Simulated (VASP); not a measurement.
A convergence study with VASP on NaF (space group no. 225 when undisturbed): a few settings are varied, all else stays as given below, so the limit is that of these other settings. One atom is moved off its site, so that forces are finite.

```
NaF
1.0
    0.00000     2.32194     2.32194
    2.32194     0.00000     2.32194
    2.32194     2.32194     0.00000
Na F
1 1
Direct
  0.01077   0.01077   0.98923
  0.50000   0.50000   0.50000
```

Calculation: PBE GGA, VASP's PBE PAW potentials (set 64) (plane waves; VASP). The last row used: 400 eV cut-off, 17×17×17 Γ-centred mesh shifted by (0.5, 0.5, 0.5), Fermi-Dirac smearing of 0.010 eV, potentials Na_pv F.

Gaps are read on the run's mesh. All meshes here are shifted by (0.5, 0.5, 0.5) and so miss Γ, where the band edges of NaF lie: the gap falls towards its limit from above. The pressures hold the Pulay stress of the 400 eV cut-off, which makes them too negative: they show convergence with the mesh, not the true pressure of this cell.

| setting | E (eV/atom) | pressure (GPa) | gap on the mesh (eV) | irreducible k-points |
|---|---|---|---|---|
| 2×2×2 mesh | -4.2940 | -5.45 | 8.269 | 3 |
| 3×3×3 mesh | -4.2907 | -5.63 | 7.271 | 10 |
| 4×4×4 mesh | -4.2919 | -5.50 | 6.866 | 20 |
| 5×5×5 mesh | -4.2916 | -5.55 | 6.665 | 39 |
| 6×6×6 mesh | -4.2909 | -5.57 | 6.550 | 63 |
| 7×7×7 mesh | -4.2914 | -5.53 | 6.480 | 100 |
| 8×8×8 mesh | -4.2916 | -5.52 | 6.434 | 144 |
| 9×9×9 mesh | -4.2917 | -5.51 | 6.402 | 205 |
| 10×10×10 mesh | -4.2920 | -5.49 | … | 275 |
| 11×11×11 mesh | -4.2917 | -5.50 | 6.362 | 366 |
| 12×12×12 mesh | -4.2916 | -5.52 | 6.350 | 468 |
| 13×13×13 mesh | -4.2915 | -5.52 | … | 595 |
| 14×14×14 mesh | -4.2916 | -5.51 | 6.332 | 735 |
| 16×16×16 mesh | -4.2916 | -5.51 | 6.320 | 1088 |
| 17×17×17 mesh | -4.2916 | -5.52 | 6.316 | 1305 |

Task: What belongs in the gaps?

Result: 
- 13×13×13 mesh, gap on the mesh (eV): 6.340
- 10×10×10 mesh, gap on the mesh (eV): 6.379

Left out are rungs that failed or repeat a setting and relaxations that didn't move; long series are thinned to 24 rows.

The structure is a typed NaF crystal (space group no. 225). The cell was not relaxed at this level, it is distorted from the ideal structure.
